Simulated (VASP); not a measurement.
Computed with PBE GGA, VASP's PBE PAW potentials (set 64) (plane waves; VASP 6.6.1).

VASP input:

KPOINTS:
```
K-points
0
Gamma
  10 10 10
0 0 0
```

POSCAR:
```
B
1
    4.4145430792    -2.4499992755     0.0000279648
    4.4145430792     2.4499992755     0.0000279648
    3.0548074594     0.0000000000     4.0198048743
B
12
Direct
  0.0102177525   0.6541468076   0.0102177525
  0.0102177525   0.0102177525   0.6541468076
  0.6541468076   0.0102177525   0.0102177525
  0.9897822475   0.3458531924   0.9897822475
  0.9897822475   0.9897822475   0.3458531924
  0.3458531924   0.9897822475   0.9897822475
  0.2210497994   0.6306951252   0.2210497994
  0.2210497994   0.2210497994   0.6306951252
  0.6306951252   0.2210497994   0.2210497994
  0.7789502006   0.3693048748   0.7789502006
  0.7789502006   0.7789502006   0.3693048748
  0.3693048748   0.7789502006   0.7789502006
```

INCAR:
```
ALGO = Normal
CSHIFT = 0.1
EDIFF = 1E-7
ENCUT = 520
GGA = PE
ISMEAR = 0
LASPH = T
LCHARG = F
LOPTICS = T
LREAL = F
LWAVE = F
NBANDS = 75
NEDOS = 1001
NELM = 100
PREC = Accurate
SIGMA = 0.01
SYSTEM = B
```

POTCAR, in this order: B (PBE.64 set). Program: vasp_std.

The run wrote:

### OSZICAR
```
       N       E                     dE             d eps       ncg     rms          rms(c)
DAV:   1     0.819183632978E+02    0.81918E+02   -0.13841E+04 17400   0.440E+02
DAV:   2    -0.804112754123E+02   -0.16233E+03   -0.15277E+03 20547   0.133E+02
DAV:   3    -0.850655775590E+02   -0.46543E+01   -0.45807E+01 20776   0.180E+01
DAV:   4    -0.850762425829E+02   -0.10665E-01   -0.10662E-01 20432   0.810E-01
DAV:   5    -0.850762491180E+02   -0.65351E-05   -0.65350E-05 20461   0.236E-02    0.112E+01
DAV:   6    -0.813122994711E+02    0.37639E+01   -0.74397E-01 19111   0.424E+00    0.617E+00
DAV:   7    -0.804886375708E+02    0.82366E+00   -0.66919E-01 20408   0.269E+00    0.212E+00
DAV:   8    -0.804554863804E+02    0.33151E-01   -0.12606E-01 19803   0.965E-01    0.538E-01
DAV:   9    -0.804579717119E+02   -0.24853E-02   -0.80355E-03 19968   0.229E-01    0.146E-01
DAV:  10    -0.804584428904E+02   -0.47118E-03   -0.56141E-04 19265   0.803E-02    0.370E-02
DAV:  11    -0.804585278021E+02   -0.84912E-04   -0.13465E-04 20120   0.337E-02    0.150E-02
DAV:  12    -0.804585377195E+02   -0.99174E-05   -0.98276E-06 20114   0.876E-03    0.636E-03
DAV:  13    -0.804585418538E+02   -0.41343E-05   -0.32841E-06 19264   0.467E-03    0.115E-03
DAV:  14    -0.804585419424E+02   -0.88599E-07   -0.12244E-07 20325   0.104E-03
   1 F= -.80458542E+02 E0= -.80458542E+02  d E =-.862852E-26
 imaginary and real dielectric function
```

File OUTCAR:
```
------------------------ aborting loop because EDIFF is reached ----------------------------------------
  FORCE on cell =-STRESS in cart. coord.  units (eV):
  Direction    XX          YY          ZZ          XY          YZ          ZX
  --------------------------------------------------------------------------------------
  Total        0.0066058     -0.0245791     -0.0210109      0.0000000      0.0000000      0.0105486
  in kB        0.1217166     -0.4528896     -0.3871426      0.0000000      0.0000000      0.1943671
  external PRESSURE =      -0.2394385 kB  Pullay stress =       0.0000000 kB
  volume of cell :       86.95
      direct lattice vectors                 reciprocal lattice vectors
     4.414543079 -2.449999276  0.000027965     0.113262550 -0.204081693 -0.086072656
     4.414543079  2.449999276  0.000027965     0.113262550  0.204081693 -0.086072656
     3.054807459  0.000000000  4.019804874    -0.000001576  0.000000000  0.248769491
 POSITION                                       TOTAL-FORCE (eV/Angst)
 -----------------------------------------------------------------------------------
      2.96408      1.57763      0.04109        -0.008689     -0.016116      0.006883
      2.08851      0.00000      2.62954         0.000255      0.000000     -0.019558
      2.96408     -1.57763      0.04109        -0.008689      0.016116      0.006883
      8.91981     -1.57763      3.97877         0.008689      0.016116     -0.006883
      9.79539      0.00000      1.39032        -0.000255      0.000000      0.019558
      8.91981      1.57763      3.97877         0.008689     -0.016116     -0.006883
      4.43533      1.00363      0.88860        -0.007867     -0.008564      0.002558
      3.87832      0.00000      2.53528        -0.003114      0.000000     -0.011492
      4.43533     -1.00363      0.88860        -0.007867      0.008564      0.002558
      7.44856     -1.00363      3.13126         0.007867      0.008564     -0.002558
      8.00557      0.00000      1.48458         0.003114      0.000000      0.011492
      7.44856      1.00363      3.13126         0.007867     -0.008564     -0.002558
 -----------------------------------------------------------------------------------
    total drift:                               -0.000000     -0.000000     -0.000000
  FREE ENERGIE OF THE ION-ELECTRON SYSTEM (eV)
  ---------------------------------------------------
  free  energy   TOTEN  =       -80.4585419424 eV

  energy  without entropy=      -80.4585419424  energy(sigma->0) =      -80.45854194

 plasma frequency squared (from intraband transitions) (eV^2)
  --------------------------------------------------------------------------------------
       0.000       0.000       0.000
       0.000       0.000       0.000
       0.000       0.000       0.000

 plasma frequency squared (from interband transitions, int dw w eps(2)(w)) (eV^2)
  --------------------------------------------------------------------------------------
     525.876       0.000      -0.000      -0.000       1.524       0.000
      -0.000       0.000     521.370       0.000      -0.000      -0.000
       1.524      -0.000       0.000       0.000     521.886       0.000
```
(Selected blocks of OUTCAR.)

OUTCAR:
```
 val. band max:        5.9052282428   @ k =   0.5000   0.5000   0.5000

 cond. band min:       7.3564726941   @ k =  -0.3000   0.3000   0.3000


 Fermi energy:         5.9744593303

 k-point     1 :       0.0000    0.0000    0.0000
  band No.  band energies     occupation
      1     -10.2704      2.00000
      2      -4.5376      2.00000
      3      -4.2830      2.00000
      4      -4.2830      2.00000
      5      -3.2131      2.00000
      6      -2.5652      2.00000
      7      -2.5652      2.00000
      8      -2.2737      2.00000
      9      -0.6039      2.00000
     10      -0.4859      2.00000
     11      -0.4859      2.00000
     12       0.3704      2.00000
     13       1.4757      2.00000
     14       1.4757      2.00000
     15       4.5297      2.00000
     16       5.0668      2.00000
     17       5.0668      2.00000
     18       5.5498      2.00000
     19       7.4048      0.00000
     20      10.4415      0.00000
     21      10.4415      0.00000
     22      10.6322      0.00000
     23      10.6322      0.00000
     24      12.2947      0.00000
     25      13.7274      0.00000
     26      13.7274      0.00000
     27      14.9606      0.00000
     28      15.6010      0.00000
     29      15.6010      0.00000
     30      16.0968      0.00000
     31      16.0968      0.00000
     32      16.2458      0.00000
     33      17.5330      0.00000
     34      17.5330      0.00000
     35      17.5910      0.00000
     36      17.8331      0.00000
     37      18.4946      0.00000
     38      18.4946      0.00000
     39      18.5728      0.00000
     40      18.6311      0.00000
     41      18.6311      0.00000
     42      19.0045      0.00000
     43      19.3912      0.00000
     44      19.3912      0.00000
     45      19.5391      0.00000
     46      20.5381      0.00000
     47      22.5044      0.00000
     48      22.5044      0.00000
     49      24.1119      0.00000
     50      24.5744      0.00000
     51      24.5745      0.00000
...
```

The dielectric response may not be converged in the k-mesh; for small gaps it tends to come out too large.

The compound is B in the alpha structure. It was relaxed first.
